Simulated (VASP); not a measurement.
# CrO2: cell size against the level of theory, part 2 of 9

Which functional gives the lattice of CrO2 as experiment finds it, and is a dearer one worth its cost? The start is a cell from a database of measured crystal structures.

VASP 6.6.1, plane waves and PAW; the level of theory is named at each step.

So far. Step 2 (Magnetic order: ferromagnetic): The run ends ferromagnetic with a largest moment of 2.32 μB, and the mesh shows no gap.

**3. Magnetic order: antiferromagnetic within the cell**

This step: LDA, DFT+U (Cr d 4 eV), spin-polarised from an antiferromagnetic start; plane waves and PAW (Cr_pv, O) (VASP 6.6.1).

Next, a pattern with opposite moments.

File INCAR:

```
SYSTEM = CrO2
PREC = Accurate
ENCUT = 520
EDIFF = 1E-06
NELM = 100
ISMEAR = -1
SIGMA = 0.05
LREAL = .FALSE.
ALGO = Normal
GGA = CA
NBANDS = 33
ISPIN = 2
MAGMOM = 3 -3 0 0 0 0
LDAU = .TRUE.
LDAUTYPE = 2
LDAUL = 2 -1
LDAUU = 4 0
LDAUJ = 0 0
LDAUPRINT = 1
LASPH = .TRUE.
LMAXMIX = 4
LORBIT = 11
LWAVE = .FALSE.
LCHARG = .FALSE.
KPAR = 8
ISIF = 2
```

File POSCAR:

```
CrO2
1.0
    4.4210000000      0.0000000000      0.0000000000
    0.0000000000      4.4210000000      0.0000000000
    0.0000000000      0.0000000000      2.9170000000
Cr O
2 4
Direct
    0.0000000000      0.0000000000      0.0000000000
    0.5000000000      0.5000000000      0.5000000000
    0.3010000000      0.3010000000      0.0000000000
    0.1990000000      0.8010000000      0.5000000000
    0.6990000000      0.6990000000      0.0000000000
    0.8010000000      0.1990000000      0.5000000000
```

File KPOINTS:

```
Automatic mesh
0
Gamma
5 5 8
0 0 0
```

Potentials, in the order of the species: Cr_pv and O (PBE family, release 64).

Started as:

```console
> mpirun -np 8 vasp_std
```

Output:

```text
[banner, memory and clock lines left out]
running    8 mpi-ranks, on    1 nodes
 distrk:  each k-point on    1 cores,    8 groups
 distr:  one band on    1 cores,    1 groups

 POSCAR found type information on POSCAR CrO
 POSCAR found :  2 types and       6 ions
 [... a notice as in an earlier step ...]

 [... a notice as in an earlier step ...]

 LDA part: xc-table for (Slater(with rela. corr.)+CA(PZ))
 , standard interpolation
 POSCAR, INCAR and KPOINTS ok, starting setup
 FFT: planning ... GRIDC
 FFT: planning ... GRID_SOFT
 FFT: planning ... GRID
 WAVECAR not read
 entering main loop
       N       E                     dE             d eps       ncg     rms          rms(c)
DAV:   1     0.599675835817E+03    0.59968E+03   -0.26184E+04  3960   0.164E+03
DAV:   2    -0.829792547199E+01   -0.60797E+03   -0.55855E+03  4361   0.487E+02
DAV:   3    -0.615402081462E+02   -0.53242E+02   -0.51999E+02  4179   0.156E+02
DAV:   4    -0.626743882834E+02   -0.11342E+01   -0.11265E+01  4714   0.230E+01
DAV:   5    -0.627063756279E+02   -0.31987E-01   -0.31977E-01  5142   0.351E+00    0.429E+01
DAV:   6    -0.541510428850E+02    0.85553E+01   -0.87415E+01  4534   0.938E+01    0.333E+01
DAV:   7    -0.495806453567E+02    0.45704E+01   -0.29791E+01  4488   0.799E+01    0.180E+01
DAV:   8    -0.488424066222E+02    0.73824E+00   -0.37864E+00  4228   0.177E+01    0.851E+00
DAV:   9    -0.485450596999E+02    0.29735E+00   -0.91298E-01  5425   0.138E+01    0.369E+00
DAV:  10    -0.485878138220E+02   -0.42754E-01   -0.24187E-01  4502   0.551E+00    0.212E+00
DAV:  11    -0.486006720905E+02   -0.12858E-01   -0.30301E-02  4599   0.197E+00    0.114E+00
DAV:  12    -0.486038548176E+02   -0.31827E-02   -0.56946E-03  4930   0.760E-01    0.424E-01
DAV:  13    -0.486046367255E+02   -0.78191E-03   -0.66184E-04  4535   0.244E-01    0.216E-01
DAV:  14    -0.486048025338E+02   -0.16581E-03   -0.20565E-04  4673   0.100E-01    0.917E-02
DAV:  15    -0.486049112503E+02   -0.10872E-03   -0.71757E-05  4555   0.745E-02    0.460E-02
DAV:  16    -0.486049371393E+02   -0.25889E-04   -0.22638E-05  4488   0.534E-02    0.246E-02
DAV:  17    -0.486049413788E+02   -0.42395E-05   -0.75849E-06  4545   0.307E-02    0.104E-02
DAV:  18    -0.486049413738E+02    0.49786E-08   -0.19134E-06  3139   0.109E-02
   1 F= -.48604941E+02 E0= -.48603484E+02  d E =-.291407E-02  mag=     0.0000
```

The job ended after 11 s (8 MPI ranks of Intel Xeon 6975P-C (Granite Rapids), shared host; peak memory 1.8 GiB).

From OUTCAR (step 3):

```text
 Found     30 irreducible k-points:

   k-points           NKPTS =     30   k-points in BZ     NKDIM =     30   number of bands    NBANDS=     33

   NELECT =      48.0000    total number of electrons

atom =   1  type =  1  l = 2

 onsite density matrix

spin component  1

  0.6068  0.0000  0.2563  0.0000 -0.0000
  0.0000  0.6699  0.0000  0.2779  0.0000
  0.2563  0.0000  0.7670  0.0000 -0.0000
  0.0000  0.2779  0.0000  0.6699  0.0000
 -0.0000  0.0000 -0.0000  0.0000  0.2827

spin component  2

  0.2739  0.0000 -0.1218  0.0000  0.0000
  0.0000  0.2125  0.0000 -0.1132  0.0000
 -0.1218  0.0000  0.1445  0.0000 -0.0000
  0.0000 -0.1132  0.0000  0.2125  0.0000
  0.0000  0.0000 -0.0000  0.0000  0.1701

 occupancies and eigenvectors

  o =  0.0713  v =  0.0000  0.0000  0.0000  0.0000  0.0000 -0.5151  0.0000 -0.8571  0.0000 -0.0000      0.0000  0.0000  0.0000  0.0000  0.0000  0.0000  0.0000  0.0000  0.0000  0.0000
  o =  0.0992  v =  0.0000  0.0000  0.0000  0.0000  0.0000  0.0000 -0.7071  0.0000 -0.7071 -0.0000      0.0000  0.0000  0.0000  0.0000  0.0000  0.0000  0.0000  0.0000  0.0000  0.0000
  o =  0.1701  v =  0.0000  0.0000  0.0000  0.0000  0.0000 -0.0000 -0.0000 -0.0000  0.0000  1.0000      0.0000  0.0000  0.0000  0.0000  0.0000  0.0000  0.0000  0.0000  0.0000  0.0000
  o =  0.2827  v =  0.0000  0.0000 -0.0000 -0.0000 -1.0000  0.0000  0.0000  0.0000  0.0000  0.0000      0.0000  0.0000  0.0000  0.0000  0.0000  0.0000  0.0000  0.0000  0.0000  0.0000
  o =  0.3257  v =  0.0000  0.0000  0.0000  0.0000  0.0000  0.0000  0.7071  0.0000 -0.7071  0.0000      0.0000  0.0000  0.0000  0.0000  0.0000  0.0000  0.0000  0.0000  0.0000  0.0000
  o =  0.3471  v =  0.0000  0.0000  0.0000  0.0000  0.0000 -0.8571  0.0000  0.5151  0.0000 -0.0000      0.0000  0.0000  0.0000  0.0000  0.0000  0.0000  0.0000  0.0000  0.0000  0.0000
  o =  0.3921  v = -0.0000  0.7071  0.0000 -0.7071  0.0000  0.0000  0.0000  0.0000  0.0000  0.0000      0.0000  0.0000  0.0000  0.0000  0.0000  0.0000  0.0000  0.0000  0.0000  0.0000
  o =  0.4184  v =  0.8057  0.0000 -0.5923 -0.0000  0.0000  0.0000  0.0000  0.0000  0.0000  0.0000      0.0000  0.0000  0.0000  0.0000  0.0000  0.0000  0.0000  0.0000  0.0000  0.0000
  o =  0.9478  v = -0.0000 -0.7071 -0.0000 -0.7071 -0.0000  0.0000  0.0000  0.0000  0.0000  0.0000      0.0000  0.0000  0.0000  0.0000  0.0000  0.0000  0.0000  0.0000  0.0000  0.0000
  o =  0.9554  v = -0.5923  0.0000 -0.8057  0.0000  0.0000  0.0000  0.0000  0.0000  0.0000  0.0000      0.0000  0.0000  0.0000  0.0000  0.0000  0.0000  0.0000  0.0000  0.0000  0.0000

atom =   2  type =  1  l = 2

 onsite density matrix

spin component  1

  0.2739  0.0000  0.1218  0.0000  0.0000
  0.0000  0.2125  0.0000  0.1132  0.0000
  0.1218  0.0000  0.1445  0.0000 -0.0000
  0.0000  0.1132  0.0000  0.2125  0.0000
  0.0000  0.0000 -0.0000  0.0000  0.1701

spin component  2

  0.6068  0.0000 -0.2563  0.0000 -0.0000
  0.0000  0.6699  0.0000 -0.2779  0.0000
 -0.2563  0.0000  0.7670  0.0000 -0.0000
  0.0000 -0.2779  0.0000  0.6699  0.0000
 -0.0000  0.0000 -0.0000  0.0000  0.2827

 occupancies and eigenvectors

  o =  0.0713  v = -0.5151 -0.0000  0.8571  0.0000  0.0000  0.0000  0.0000  0.0000  0.0000  0.0000      0.0000  0.0000  0.0000  0.0000  0.0000  0.0000  0.0000  0.0000  0.0000  0.0000
  o =  0.0992  v =  0.0000 -0.7071  0.0000  0.7071 -0.0000  0.0000  0.0000  0.0000  0.0000  0.0000      0.0000  0.0000  0.0000  0.0000  0.0000  0.0000  0.0000  0.0000  0.0000  0.0000
  o =  0.1701  v = -0.0000  0.0000  0.0000  0.0000 -1.0000  0.0000  0.0000  0.0000  0.0000  0.0000      0.0000  0.0000  0.0000  0.0000  0.0000  0.0000  0.0000  0.0000  0.0000  0.0000
  o =  0.2827  v =  0.0000  0.0000  0.0000  0.0000  0.0000  0.0000 -0.0000  0.0000 -0.0000  1.0000      0.0000  0.0000  0.0000  0.0000  0.0000  0.0000  0.0000  0.0000  0.0000  0.0000
  o =  0.3257  v =  0.0000 -0.7071  0.0000 -0.7071 -0.0000  0.0000  0.0000  0.0000  0.0000  0.0000      0.0000  0.0000  0.0000  0.0000  0.0000  0.0000  0.0000  0.0000  0.0000  0.0000
  o =  0.3471  v = -0.8571 -0.0000 -0.5151  0.0000  0.0000  0.0000  0.0000  0.0000  0.0000  0.0000      0.0000  0.0000  0.0000  0.0000  0.0000  0.0000  0.0000  0.0000  0.0000  0.0000
  o =  0.3921  v =  0.0000  0.0000  0.0000  0.0000  0.0000 -0.0000 -0.7071 -0.0000 -0.7071 -0.0000      0.0000  0.0000  0.0000  0.0000  0.0000  0.0000  0.0000  0.0000  0.0000  0.0000
  o =  0.4184  v =  0.0000  0.0000  0.0000  0.0000  0.0000  0.8057 -0.0000  0.5923 -0.0000 -0.0000      0.0000  0.0000  0.0000  0.0000  0.0000  0.0000  0.0000  0.0000  0.0000  0.0000
  o =  0.9478  v =  0.0000  0.0000  0.0000  0.0000  0.0000  0.0000 -0.7071 -0.0000  0.7071 -0.0000      0.0000  0.0000  0.0000  0.0000  0.0000  0.0000  0.0000  0.0000  0.0000  0.0000
  o =  0.9554  v =  0.0000  0.0000  0.0000  0.0000  0.0000 -0.5923 -0.0000  0.8057  0.0000 -0.0000      0.0000  0.0000  0.0000  0.0000  0.0000  0.0000  0.0000  0.0000  0.0000  0.0000

 E-fermi :   5.1150

 spin component 1
 k-point     1 :       0.0000    0.0000    0.0000
  band No.  band energies     occupation
    ...
     20       2.7715      1.00000
     21       3.7845      1.00000
     22       4.1731      1.00000
     23       4.1987      1.00000
     24       4.7239      0.99960
     25       5.3467      0.00963
     26       6.5167      0.00000
     27       7.1623      0.00000
     28       7.5803      0.00000
     29       8.0718      0.00000
    ...

 k-point     2 :       0.2000    0.0000    0.0000
  band No.  band energies     occupation
    ...
     20       2.7706      1.00000
     21       3.4848      1.00000
     22       3.8598      1.00000
     23       3.8850      1.00000
     24       4.5475      0.99999
     25       5.6679      0.00002
     26       7.0467      0.00000
     27       7.4346      0.00000
     28       7.7422      0.00000
     29       7.9533      0.00000
    ...

 k-point     3 :       0.4000    0.0000    0.0000
  band No.  band energies     occupation
    ...
     20       2.6679      1.00000
     21       3.1520      1.00000
     22       3.7497      1.00000
     23       4.0355      1.00000
     24       4.0990      1.00000
     25       6.0397      0.00000
     26       7.4703      0.00000
     27       7.6882      0.00000
     28       8.0355      0.00000
     29       8.4790      0.00000
    ...

 k-point     4 :       0.2000    0.2000    0.0000
  band No.  band energies     occupation
    ...
     20       2.8412      1.00000
     21       3.0357      1.00000
     22       3.5119      1.00000
     23       4.1798      1.00000
     24       4.3563      1.00000
     25       5.9690      0.00000
     26       7.1605      0.00000
     27       7.4167      0.00000
     28       7.8568      0.00000
     29       7.9147      0.00000
    ...

  Total       -2.2273974     -2.2273974     -1.1624215      0.0000000      0.0000000      0.0000000
  in kB      -62.5937312    -62.5937312    -32.6660590      0.0000000      0.0000000      0.0000000
  external PRESSURE =     -52.6178405 kB  Pullay stress =       0.0000000 kB

 POSITION                                       TOTAL-FORCE (eV/Angst)
 -----------------------------------------------------------------------------------
      0.00000      0.00000      0.00000         0.000000      0.000000      0.000000
      2.21050      2.21050      1.45850         0.000000      0.000000      0.000000
      1.33072      1.33072      0.00000        -0.154527     -0.154527     -0.000000
      0.87978      3.54122      1.45850         0.154527     -0.154527     -0.000000
      3.09028      3.09028      0.00000         0.154527      0.154527      0.000000
      3.54122      0.87978      1.45850        -0.154527      0.154527      0.000000
 -----------------------------------------------------------------------------------
    total drift:                                0.000000      0.000000      0.000000

  FREE ENERGIE OF THE ION-ELECTRON SYSTEM (eV)
  ---------------------------------------------------
  free  energy   TOTEN  =       -48.6049413738 eV

  energy  without entropy=      -48.6020273073  energy(sigma->0) =      -48.60348434

 total charge
# of ion       s       p       d       tot
------------------------------------------
    1        0.348   6.490   3.972  10.810
    2        0.348   6.490   3.972  10.810
    3        1.556   3.459   0.000   5.014
    4        1.556   3.459   0.000   5.014
    5        1.556   3.459   0.000   5.014
    6        1.556   3.459   0.000   5.014
--------------------------------------------------
tot          6.918  26.816   7.944  41.677

 magnetization (x)
# of ion       s       p       d       tot
------------------------------------------
    1        0.012   0.014   1.980   2.007
    2       -0.012  -0.014  -1.980  -2.007
    3        0.000  -0.015   0.000  -0.015
    4       -0.000   0.015   0.000   0.015
    5        0.000  -0.015   0.000  -0.015
    6       -0.000   0.015   0.000   0.015
--------------------------------------------------
tot          0.000   0.000   0.000   0.000

[... 8 parts as in an earlier step ...]

[... 7 further parts left out ...]
```

The gap is read on the k-mesh alone, so it is an upper bound where the band edges lie off the mesh. At this level the cell is under a tension of 5.3 GPa, so at these settings it is away from equilibrium.

This step gave:

| Quantity | Value |
| --- | --- |
| SCF cycles | 18 |
| bands | 33 |
| free energy (TOTEN) | -48.60 eV |
| energy at zero smearing | -48.60 eV |
| Fermi energy | 5.115 eV |
| pressure | -5.262 GPa |
| metallic | no |
| valence top at k | 0, 0, 0.5 |
| conduction bottom at k | 0.4, 0, 0.5 |
| least direct gap at k | 0.2, 0.2, 0.5 |
| gap on the k-mesh | 0.1014 eV |
| least direct gap on the k-mesh | 0.5888 eV |

Spin moment in the PAW sphere by atom:

| atom | spin moment in the PAW sphere (μB) |
| --- | --- |
| Cr1 | 2.01 |
| Cr2 | -2.01 |
| O3 | -0.01 |
| O4 | 0.01 |
| O5 | -0.01 |
| O6 | 0.01 |

Force by atom:

| atom | x (eV/Å) | y (eV/Å) | z (eV/Å) | size |
| --- | --- | --- | --- | --- |
| Cr1 | 0.000 | 0.000 | 0.000 | 0.000 |
| Cr2 | 0.000 | 0.000 | 0.000 | 0.000 |
| O3 | -0.155 | -0.155 | 0.000 | 0.219 |
| O4 | 0.155 | -0.155 | 0.000 | 0.219 |
| O5 | 0.155 | 0.155 | 0.000 | 0.219 |
| O6 | -0.155 | 0.155 | 0.000 | 0.219 |

The energy lies +57.4 meV an atom from the first pattern. The run ends antiferromagnetic with a largest moment of 2.01 μB, and the mesh shows a gap of 0.10 eV.

[end of part 2 of 9]

[Lines on the potential files, build, host, timing and source positions are cut from VASP's logs without a mark.]

[Logs are printed without paths, hosts, clocks, repeated set-up lines and the standing remarks that a program may print on its own settings, such as how far it seeks lower states.]

[Hosts, paths, dates, database ids (printed as entryN), source tags and the programs' standing remarks are cut or masked in the printed files.]

[A measured line is paired with the nearest computed mode of its activity, which favours agreement.]

[In band tables of VASP the shares of atoms and orbitals are scaled to a sum of 1 inside the atoms' spheres.]
